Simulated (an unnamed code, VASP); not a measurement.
## SnCl2 in two plane-wave programs

Wanted: the spread between two codes on one cell, functional and k mesh. The structure shown is the start of the unnamed-code relaxation below; VASP solves that cell, so the two are compared at the walk's first step.

Method: plane waves, with VASP 6.6.1 beside it; PBE, in the unnamed code.

## 1. The starting structure

The cell holds 9 atoms: 3 Sn and 6 Cl. Cell: a = 4.297 Å, b = 11.368 Å, c = 29.200 Å, α = 90.0°, β = 90.0°, γ = 100.9°. It derives from SnCl2. Vacuum lies along c.

## 2. The unnamed code: relaxation, PBE

The unnamed code runs on its default PAW (the set named soft_2) files.

The two programs are compared at the cell with which this relaxation starts, whose forces are those of its first step.

The input, input.yaml:

```yaml
crystal:
  lattice:
    - [4.2967131704, 0.0, 0.0]
    - [-2.1483565853, 11.163188275, 0.0]
    - [0.0, 0.0, 29.2]
  atoms:
    - { symbol: Sn, position: [0.0205874847, 0.0, 0.3424657534] }
    - { symbol: Sn, position: [0.6563146779, 0.3333333333, 0.3424657534] }
    - { symbol: Sn, position: [0.3230974619, 0.6666666667, 0.3424657534] }
    - { symbol: Cl, position: [0.1290594572, 0.2222222222, 0.3934003927] }
    - { symbol: Cl, position: [0.7924012027, 0.5555555556, 0.3934003927] }
    - { symbol: Cl, position: [0.4118732038, 0.8888888889, 0.3934003927] }
    - { symbol: Cl, position: [0.5229725102, 0.1111111111, 0.2915311141] }
    - { symbol: Cl, position: [0.2370352939, 0.4444444444, 0.2915311141] }
    - { symbol: Cl, position: [0.9066593999, 0.7777777778, 0.2915311141] }
  periodic: [true, true, false]
kpoints:
  mp_grid: { grid: [6, 6, 1] }
hamiltonian:
  xc: pbe
scf:
  occupations: { method: fixed }
output:
  forces: true
  stress: true
  eigenvalues: true
relax:
  adjacent_minimum: "off"
  f_tol: 0.002
  max_steps: 120
  cell: { stress_2d_tol: 0.005 }
```

Launch:

```sh
$ dft run input.yaml --threads 8 --pin off --max-ram 14336MiB --backend cpu --events-out ev --progress --plain --runs-dir out
```

Numbers of over 12 decimals in the logs are rounded to 6 here.

What it wrote:

```text
Engine: dft, aarch64-unknown-linux-gnu
Pseudopotentials: kind: paw
Pseudopotential: Sn, paw, valence charge 14, recommended cutoff 420 eV (normal), Sn.paw
Pseudopotential: Cl, paw, valence charge 7, recommended cutoff 420 eV (normal), Cl.paw
Functional definition: PBE
  parameter kappa = 0.804
  parameter beta = 0.066725
  exchange = pbe_x(kappa = kappa, mu = beta*pi^2/3)
  correlation = pbe_c(beta = beta)
Crystal: 9 atoms, lattice volume = 1400.579 Å³
Basis set: ecut = 420 eV, 27283 PW (Γ), exchange–correlation on 60×160×400 points (8 copies of the dense FFT grid, shifted against one another)
Bands: 51, of which v1, the nominal top of the filled ones, is band 42 counted from 1 (41 counted from 0)
Symmetry: 1 space group operations
Space group: P1 (ITA 1), of the structure as read, at distance tolerance 1.1e-4 Å
k-points: 20 of 36 (time reversal used)
Non-local potential: Sn, projectors of the file, l = 0: 2, l = 1: 2, l = 2: 2, l = 3: 2
Non-local potential: Cl, projectors of the file, l = 0: 2, l = 1: 2, l = 2: 2
PAW form: soft (Blöchl's): semilocal exchange-correlation on the pseudo side does not see the compensation charge
PAW one-centre angular grid: Sn, 590 points (default); XC on 64 Gauss nodes
PAW one-centre angular grid: Cl, 110 points (default); XC on 64 Gauss nodes
Initial density: superposition of atomic densities (neutral atoms: chi_scale 0, normalization atom), corrected by the library's trained network
Initial wavefunctions: pseudopotential atomic-orbital guess
Functional: x = pbe(κ = 0.804, μ = 0.219515), c = pbe(β = 0.066725)
SCF iter   1: F=—  HF=-24558.454834 eV  |F-HF|=—  |Δ(HF+E_count)|=         —  Δρ=3.65e-4  dr2=5.43e-3  ethr=1.77e-3  ⟨swp⟩=5.8  Hψ=3859  notcnv=0  defer=135
preconditioner: auto → Resta (q_TF=auto, 1.707 Å⁻¹)  ε∞=1.6  [insulator: Δε(μ)=2.392 eV  Ē_g=9.266 eV  n_scr=112 (ndim 8)  ℏωp=7.3 eV  f_vac=0.780  ε∞_Penn≈1.6  vacuum switching on, ρ_ref=6.2e-3 e/Å³]
SCF iter   2: F=—  HF=-24558.452523 eV  |F-HF|=—  |Δ(HF+E_count)|=   2.31e-3  Δρ=2.41e-4  dr2=9.38e-4  ethr=6.46e-6  ⟨swp⟩=4.5  Hψ=2988  notcnv=0  defer=140
SCF iter   3: F=—  HF=-24558.452925 eV  |F-HF|=—  |Δ(HF+E_count)|=   4.01e-4  Δρ=7.54e-5  dr2=1.43e-4  ethr=1.12e-6  ⟨swp⟩=2.5  Hψ=1837  notcnv=0  defer=140
SCF iter   4: F=—  HF=-24558.453027 eV  |F-HF|=—  |Δ(HF+E_count)|=   1.02e-4  Δρ=2.96e-5  dr2=2.21e-5  ethr=1.71e-7  ⟨swp⟩=3.4  Hψ=1920  notcnv=0  defer=140
SCF iter   5: F=—  HF=-24558.452683 eV  |F-HF|=—  |Δ(HF+E_count)|=   3.43e-4  Δρ=1.33e-5  dr2=3.48e-6  ethr=2.63e-8  ⟨swp⟩=3.4  Hψ=2081  notcnv=0  defer=139
SCF iter   6: F=—  HF=-24558.452684 eV  |F-HF|=—  |Δ(HF+E_count)|=   4.44e-7  Δρ=6.95e-6  dr2=1.99e-6  ethr=4.14e-9  ⟨swp⟩=3.5  Hψ=2064  notcnv=0  defer=139
SCF iter   7: F=—  HF=-24558.452683 eV  |F-HF|=—  |Δ(HF+E_count)|=   2.42e-7  Δρ=2.11e-6  dr2=1.24e-7  ethr=2.36e-9  ⟨swp⟩=2.6  Hψ=1392  notcnv=0  defer=139
SCF iter   8: F=-24558.452683 eV  HF=-24558.452683 eV  |F-HF|=2.29e-8  |Δ(HF+E_count)|=   2.32e-9  Δρ=8.98e-7  dr2=8.70e-9  ethr=1.19e-10  ⟨swp⟩=19.4  Hψ=5787  notcnv=0
SCF 1 converged in 8 iterations: F = -24558.452683 eV  dr2 = 8.70e-9
  greatest PAW one-centre occupation: 0.993 electrons in one spin orbital (limit 2), on the Sn atom at site 2 (counted from 0), in its partial waves of l = 2
relax step   1: F+E_penalty+E_count = -24558.45268350 eV  Δ(F+E_penalty+E_count) = +0.000e0 eV  max|allowed force component| = 6.364e-2 eV/Å  Δτ_max = 0.0000 Å  P = +0.163 N/m  Ω = 1400.579 Å³  fix = [c, alpha, beta]  reactions: c +0.000 N/m; alpha +0.000, beta +0.000 N/m/rad  (8 SCF iters, dr2 threshold 1.00e-7 eV, accepted)
[...]
relax step  18: F+E_penalty+E_count = -24558.50354197 eV  Δ(F+E_penalty+E_count) = +3.679e-6 eV  max|allowed force component| = 1.425e-3 eV/Å  Δτ_max = 0.0045 Å  P = -0.001 N/m  Ω = 1449.772 Å³  energy of the carried Pulay correction = -8.548e-4 eV  fix = [c, alpha, beta]  reactions: c +0.000 N/m; alpha -0.000, beta -0.000 N/m/rad  (11 SCF iters, accepted)
[...]
relax step  19: F+E_penalty+E_count = -24558.50459609 eV  Δ(F+E_penalty+E_count) = -1.054e-3 eV  max|allowed force component| = 1.508e-3 eV/Å  Δτ_max = 0.0000 Å  P = +0.001 N/m  Ω = 1449.772 Å³  fix = [c, alpha, beta]  reactions: c -0.000 N/m; alpha -0.000, beta -0.000 N/m/rad  stress off target by 2.20e-3 N/m on what of the cell is left free  SCF on the basis re-selected at this cell (its energy is not comparable with the rows above)  (8 SCF iters)
basis re-selected at this cell: Δ(F+E_penalty+E_count) = -1.054e-3 eV, ΔP = +0.001 N/m vs the last step (what re-selecting the basis moved, of the pressure what is left beyond the Pulay correction that the steps carried, after the strain that the cell walked since its last selection, with what the two solves' SCF thresholds leave and, on support functions, any second-order correction that the steps lacked; it is no m [...]
SCF converged after 8 iterations
Free energy (F): -24558.504596 eV
Harris-Foulkes:  -24558.504596 eV  (|F-HF|=2.35e-9)
Internal energy: -24558.504596 eV  (E = F + TS)
E sigma→0 (E₀):  -24558.504596 eV
Fermi energy:    -6.676423 eV
--- Per-component energies (eV) ---
  E_band       = -1452.376594
  E_kinetic    = 1513.912287
  E_local      = -81633.962150  (includes V_loc(G=0)·N_el)
  E_nonlocal   = 71.209101
  E_hartree    = 40317.322290
  E_xc         = -1790.614074
  E_vxc        = -1017.998872  (∫ρ·V_xc dr)
  E_paw        = -16348.093052  (= ΣΔE_a)
  E_vpaw       = -1020.182102  (= ΣTr[D̂ρ^β])
  E_aug_tail   = 0.000543  (compensation charges beyond the density's cutoff)
  E_ewald      = 33311.720459
  E_smearing   = -0.000000  (= −TS)
  E_closure    = 0.000000  (closes the sum)
  Σ components = -24558.504596   (vs F -24558.504596, Δ=0.00e0)
--- Forces (eV/Å), atoms counted from 1 ---
  atom   1  Sn     0.00050940     0.00013137    -0.00030469
  atom   2  Sn    -0.00063249     0.00138456    -0.00020007
  atom   3  Sn    -0.00078180    -0.00149493    -0.00053709
  atom   4  Cl    -0.00029589     0.00054999     0.00053689
  atom   5  Cl     0.00052036    -0.00042325    -0.00113067
  atom   6  Cl    -0.00012559     0.00008476    -0.00014672
  atom   7  Cl     0.00014093    -0.00024758     0.00028929
  atom   8  Cl     0.00056847     0.00054251     0.00150826
  atom   9  Cl     0.00009656    -0.00052742    -0.00001517
  max |Σ_I F_I| component: 3.78e-8 eV/Å
--- 2D stress c σ (N/m, compression-positive) ---
        0.002198      -0.000106       0.000000
       -0.000106      -0.000902       0.000000
        0.000000       0.000000      -0.000000
  P = ½ c Tr σ = 0.0006 N/m
--- Band table (eV; the first three rows and the last of 20) ---
  k-point 0: bands = [... 38 lower, -8.0904, -7.6608, -7.1220, -7.0920, -4.1775, -3.4454, -3.2803, -2.6224, ... 5 higher]
  k-point 1: bands = [... 38 lower, -8.0868, -7.5988, -7.1343, -7.0945, -4.1258, -3.4424, -3.2875, -2.6447, ... 5 higher]
  k-point 2: bands = [... 38 lower, -8.0803, -7.4765, -7.1524, -7.1182, -3.9990, -3.4372, -3.3207, -2.7728, ... 5 higher]
  k-point 19: bands = [... 38 lower, -8.1166, -7.1937, -7.0604, -6.6827, -3.3179, -2.9855, -2.7564, -2.3352, ... 5 higher]
--- Relaxed structure (18 steps of the walk, 17 accepted, 1 SCFs on fresh bases) ---
  F+E_penalty+E_count = -24558.50459609 eV   max|allowed force component| = 1.508e-3 eV/Å   (the final SCF, on the basis selected at the relaxed cell)
  cell:  # Å, volume = 1449.7717 Å³
    - [4.454471, 0.000266649, 0]
    - [-2.226543, 11.145908, 0]
    - [0, 0, 29.2]
  atoms:
    - { symbol: Sn, position: [0.029579, 5.2127938070984764e-8, 0.342483] }
    - { symbol: Sn, position: [0.642206, 0.338009, 0.330750] }
    - { symbol: Sn, position: [0.304200, 0.662000, 0.354169] }
    - { symbol: Cl, position: [0.166095, 0.242476, 0.382573] }
    - { symbol: Cl, position: [0.795379, 0.516600, 0.393883] }
    - { symbol: Cl, position: [0.385415, 0.910452, 0.398480] }
    - { symbol: Cl, position: [0.474830, 0.089466, 0.286468] }
    - { symbol: Cl, position: [0.278827, 0.483407, 0.291025] }
    - { symbol: Cl, position: [0.923470, 0.757591, 0.302360] }
```

It took 6.2 min on 8 threads of Arm Neoverse V2, shared host.

The column dr2 measures how far the density is from self-consistency, as an energy; F and HF (Harris–Foulkes) agree once it is small.

## 3. VASP: single point, PBE, start cell

The same cell, functional and mesh now go to VASP, with its own data sets.

Lines of VASP's logs that name or quote its potential files are left out.

The input, INCAR:

```
SYSTEM = SnCl2
PREC = Accurate
ENCUT = 400
EDIFF = 1E-06
NELM = 120
ISMEAR = 0
SIGMA = 0.01
LREAL = .FALSE.
ALGO = Normal
GGA = PE
NBANDS = 52
LORBIT = 11
LWAVE = .FALSE.
LCHARG = .FALSE.
ISIF = 2
LDIPOL = .TRUE.
IDIPOL = 3
DIPOL = 0.5 0.5 0.342
LVHAR = .TRUE.
LASPH = .TRUE.
GGA_COMPAT = .FALSE.
EFERMI = MIDGAP
NELMDL = -8
KPAR = 2
```

The input, POSCAR:

```
SnCl2
1.0
    4.2967130000      0.0000000000      0.0000000000
   -2.1483570000     11.1631880000      0.0000000000
    0.0000000000      0.0000000000     29.2000000000
Sn Cl
3 6
Direct
    0.0205875980      0.0000000000      0.3424657534
    0.6563147374      0.3333333632      0.3424657534
    0.3230974767      0.6666667264      0.3424657534
    0.1290595331      0.2222222720      0.3934003767
    0.7924012251      0.5555555456      0.3934003767
    0.4118733808      0.8888889088      0.3934003767
    0.5229726283      0.1111110912      0.2915311301
    0.2370354629      0.4444444544      0.2915311301
    0.9066594438      0.7777778176      0.2915311301
```

The input, KPOINTS:

```
Automatic mesh
0
Gamma
6 6 1
0 0 0
```

PAW data sets: Sn_d and Cl (PBE family, release 64).

Launch:

```sh
$ mpirun -np 2 vasp_std
```

What it wrote:

```text
[banner, memory and clock lines left out]
running    2 mpi-ranks, on    1 nodes
 distrk:  each k-point on    1 cores,    2 groups
 distr:  one band on    1 cores,    1 groups

 POSCAR found type information on POSCAR SnCl
 POSCAR found :  2 types and       9 ions
 LDA part: xc-table for (Slater+PW92), standard interpolation
 POSCAR, INCAR and KPOINTS ok, starting setup
 FFT: planning ... GRIDC
 FFT: planning ... GRID_SOFT
 FFT: planning ... GRID
 WAVECAR not read
 entering main loop
       N       E                     dE             d eps       ncg     rms          rms(c)
DAV:   1     0.696235811694E+03    0.69624E+03   -0.28215E+04  2528   0.968E+02
DAV:   2     0.118182329231E+03   -0.57805E+03   -0.56640E+03  2940   0.241E+02
DAV:   3    -0.252149624892E+02   -0.14340E+03   -0.14176E+03  2504   0.121E+02
DAV:   4    -0.328444797623E+02   -0.76295E+01   -0.75550E+01  2480   0.374E+01
DAV:   5    -0.330612206528E+02   -0.21674E+00   -0.21625E+00  2504   0.681E+00
DAV:   6    -0.330689910907E+02   -0.77704E-02   -0.77694E-02  2764   0.133E+00
DAV:   7    -0.330691553817E+02   -0.16429E-03   -0.16429E-03  2788   0.192E-01
DAV:   8    -0.330691640403E+02   -0.86586E-05   -0.86579E-05  2916   0.359E-02    0.883E+00
DAV:   9    -0.313448595447E+02    0.17243E+01   -0.30347E+00  2768   0.860E+00    0.556E+00
DAV:  10    -0.313042533039E+02    0.40606E-01   -0.83607E-01  2352   0.319E+00    0.273E+00
DAV:  11    -0.313190375006E+02   -0.14784E-01   -0.10472E-01  2360   0.187E+00    0.373E-01
DAV:  12    -0.313192474061E+02   -0.20991E-03   -0.10550E-02  2612   0.586E-01    0.195E-01
DAV:  13    -0.313207735350E+02   -0.15261E-02   -0.22597E-03  2520   0.169E-01    0.112E-01
DAV:  14    -0.313222584446E+02   -0.14849E-02   -0.81690E-04  2232   0.119E-01    0.336E-02
[...]
DAV:  18    -0.313237838874E+02   -0.24255E-03   -0.36186E-05  2048   0.136E-02    0.440E-03
DAV:  19    -0.313239305687E+02   -0.14668E-03   -0.28498E-05  2060   0.134E-02    0.183E-03
DAV:  20    -0.313239634539E+02   -0.32885E-04   -0.29629E-06  1904   0.515E-03    0.202E-03
DAV:  21    -0.313239717985E+02   -0.83446E-05   -0.47207E-07  1576   0.235E-03    0.790E-04
DAV:  22    -0.313239761913E+02   -0.43928E-05   -0.26039E-07  1532   0.159E-03    0.400E-04
DAV:  23    -0.313239776875E+02   -0.14961E-05   -0.14429E-07  1500   0.110E-03    0.445E-04
DAV:  24    -0.313239787390E+02   -0.10515E-05   -0.29578E-08  1300   0.804E-04    0.171E-04
DAV:  25    -0.313239796790E+02   -0.94004E-06   -0.28371E-08  1324   0.518E-04
   1 F= -.31323980E+02 E0= -.31323980E+02  d E =0.000000E+00
```

From OUTCAR (step 3):

```text
ion  position               nearest neighbor table
   1  0.021  0.000  0.342-   7 2.73   6 2.73   4 2.89   9 2.89   6 3.07   7 3.07
   2  0.656  0.333  0.342-   4 2.80   8 2.81   7 2.89   5 2.89   8 2.97   4 2.98
   3  0.323  0.667  0.342-   9 2.80   5 2.81   6 2.89   8 2.89   5 2.97   9 2.98
   4  0.129  0.222  0.393-   2 2.80   1 2.89   2 2.98
   5  0.792  0.556  0.393-   3 2.81   2 2.89   3 2.97
   6  0.412  0.889  0.393-   1 2.73   3 2.89   1 3.07
   7  0.523  0.111  0.292-   1 2.73   2 2.89   1 3.07
   8  0.237  0.444  0.292-   2 2.81   3 2.89   2 2.97
   9  0.907  0.778  0.292-   3 2.80   1 2.89   3 2.98

  LATTYP: Found a base centered orthorhombic cell.
 ALAT       =     4.2967130000
 B/A-ratio  =     5.1961525008
 C/A-ratio  =     6.7958925811

 Subroutine GETGRP returns: Found  1 space group operations
 (whereof  1 operations were pure point group operations)

The static configuration has the point symmetry C_1 .

 Found     20 irreducible k-points:

   k-points           NKPTS =     20   k-points in BZ     NKDIM =     20   number of bands    NBANDS=     52

   dimension x,y,z NGX =    28 NGY =   80 NGZ =  192
   dimension x,y,z NGXF=    56 NGYF=  160 NGZF=  384

   ENCUT  =  400.0 eV  29.40 Ry    5.42 a.u.   7.01 18.54 47.62*2*pi/ulx,y,z

   NELECT =      84.0000    total number of electrons

 k-points in reciprocal lattice and weights: Automatic mesh
   0.00000000  0.00000000  0.00000000       0.028
   0.16666667  0.00000000  0.00000000       0.056
   0.16666667 -0.16666667  0.00000000       0.056
   0.33333333  0.00000000  0.00000000       0.056
   0.33333333 -0.33333333  0.00000000       0.056
   0.50000000  0.00000000  0.00000000       0.028
   0.50000000  0.50000000  0.00000000       0.028
   0.00000000  0.16666667  0.00000000       0.056
   0.16666667  0.16666667  0.00000000       0.056
[...]
0.33333333  0.33333333  0.00000000       0.056
   0.00000000  0.50000000  0.00000000       0.028

 dipolmoment           0.000000      0.000000     -0.000011 electrons x Angstroem

 average (electrostatic) potential at core
       1-111.2814       2-111.3472       3-111.3477       4 -99.5570       5 -99.5667
       6 -99.5828       7 -99.5828       8 -99.5668       9 -99.5569

 E-fermi :  -3.8982

 k-point     1 :       0.0000    0.0000    0.0000
  band No.  band energies     occupation
    ...
     38      -6.7956      2.00000
     39      -6.7857      2.00000
     40      -5.9078      2.00000
     41      -5.4182      2.00000
     42      -5.3978      2.00000
     43      -2.7030      0.00000
     44      -1.8507      0.00000
     45      -1.7698      0.00000
     46      -1.0221      0.00000
     47      -1.0085      0.00000
    ...

 k-point     2 :       0.1667    0.0000    0.0000
  band No.  band energies     occupation
    ...
     38      -6.7610      2.00000
     39      -6.7526      2.00000
     40      -5.6154      2.00000
     41      -5.2960      2.00000
     42      -5.2565      2.00000
     43      -2.2833      0.00000
     44      -1.4143      0.00000
     45      -1.3274      0.00000
     46      -1.1980      0.00000
     47      -1.0226      0.00000
    ...

 k-point     3 :       0.1667   -0.1667    0.0000
  band No.  band energies     occupation
    ...
     38      -6.7610      2.00000
     39      -6.7526      2.00000
     40      -5.6154      2.00000
     41      -5.2961      2.00000
     42      -5.2564      2.00000
     43      -2.2833      0.00000
     44      -1.4142      0.00000
     45      -1.3276      0.00000
     46      -1.1979      0.00000
     47      -1.0225      0.00000
    ...

  Total        0.5988480      0.1421252      0.1918707      0.0000779     -0.0551183      0.0000501
  in kB        0.6850461      0.1625826      0.2194885      0.0000891     -0.0630520      0.0000573
  external PRESSURE =       0.3557057 kB  Pullay stress =       0.0000000 kB

  energy-cutoff  :      400.00
  volume of cell :     1400.58
      direct lattice vectors                 reciprocal lattice vectors
     4.296713000  0.000000000  0.000000000     0.232736047  0.044790083  0.000000000
    -2.148357000 11.163188000  0.000000000     0.000000000  0.089580145  0.000000000
     0.000000000  0.000000000 29.200000000     0.000000000  0.000000000  0.034246575

 POSITION                                       TOTAL-FORCE (eV/Angst)
 -----------------------------------------------------------------------------------
      0.08846      0.00000     10.00000        -0.035737      0.000264      0.000066
      2.10388      3.72106     10.00000        -0.017235      0.002159      0.003588
     -0.04398      7.44213     10.00000        -0.017497     -0.001870     -0.003450
      0.07712      2.48071     11.48729         0.010003      0.018090      0.031446
      2.21119      6.20177     11.48729         0.007443     -0.012794      0.009473
     -0.13995      9.92283     11.48729         0.017978     -0.024259      0.065949
      2.00836      1.24035      8.51271         0.017908      0.023768     -0.066267
      0.06365      4.96142      8.51271         0.007296      0.012973     -0.009699
      2.22471      8.68248      8.51271         0.009842     -0.018332     -0.031107
 -----------------------------------------------------------------------------------
    total drift:                               -0.000498      0.000812      0.000338

  FREE ENERGIE OF THE ION-ELECTRON SYSTEM (eV)
  ---------------------------------------------------
  free  energy   TOTEN  =       -31.3239796790 eV

  energy  without entropy=      -31.3239796790  energy(sigma->0) =      -31.32397968

 vacuum level on the upper side and lower side of the slab         1.647         1.647

 total charge
# of ion       s       p       d       tot
------------------------------------------
    1        1.478   0.474   9.991  11.943
    2        1.483   0.454   9.988  11.926
    3        1.483   0.454   9.988  11.926
    4        1.605   3.489   0.000   5.094
    5        1.605   3.488   0.000   5.093
    6        1.605   3.491   0.000   5.096
    7        1.605   3.491   0.000   5.096
    8        1.605   3.488   0.000   5.093
    9        1.605   3.489   0.000   5.094
--------------------------------------------------
tot         14.076  22.316  29.968  66.360

[... 3 further parts left out ...]
```

The run ends at a pressure of 0.04 GPa, with forces up to 0.073 eV/Å.

## 4. Differences

Known differences besides the potentials themselves: fixed occupations in the unnamed code, narrow Gaussian smearing in VASP; the unnamed code cuts the interaction across the vacuum, VASP repeats the sheet with a dipole correction (LDIPOL); the cutoff is 420 eV in the unnamed code and 400 eV in VASP. Total energies have different zeros and are not compared.

Forces (eV/Å; atoms numbered as in POSCAR):

| atom | unnamed code x, y, z | VASP x, y, z |
| --- | --- | --- |
| Sn1 | -0.032, 0.000, 0.000 | -0.036, 0.000, 0.000 |
| Sn2 | -0.019, 0.001, 0.004 | -0.017, 0.002, 0.004 |
| Sn3 | -0.019, -0.001, -0.003 | -0.017, -0.002, -0.003 |
| Cl4 | 0.011, 0.018, 0.029 | 0.010, 0.018, 0.031 |
| Cl5 | 0.008, -0.013, 0.007 | 0.007, -0.013, 0.009 |
| Cl6 | 0.016, -0.024, 0.063 | 0.018, -0.024, 0.066 |
| Cl7 | 0.016, 0.024, -0.064 | 0.018, 0.024, -0.066 |
| Cl8 | 0.008, 0.013, -0.008 | 0.007, 0.013, -0.010 |
| Cl9 | 0.011, -0.018, -0.029 | 0.010, -0.018, -0.031 |

The forces differ by 1.5 meV/Å r.m.s., which is 6.3 % of the r.m.s. force of 0.024 eV/Å (both taken over all components). Where the cell holds vacuum, a pressure given here is an average over it and none of the material.

## 5. Results

```yaml
r_m_s_force_difference_single_point_pbe_start_cell: 1.5 meV/Å
```

The r.m.s. force difference is 1.5 meV/Å (single point, PBE, start cell), within the 12 meV/Å picked in this series as the mark of a large difference. How closely two codes agree says nothing of how well the functional describes the real material.

[Lines on the potential files, build, host, timing and source positions are cut from VASP's logs without a mark.]

[Logs are printed without paths, hosts, clocks, repeated set-up lines and the standing remarks that a program may print on its own settings, such as how far it seeks lower states.]

[Hosts, paths, dates, database ids (printed as entryN), source tags and the programs' standing remarks are cut or masked in the printed files.]

[VASP runs that did not converge can be left out without a line of their own.]
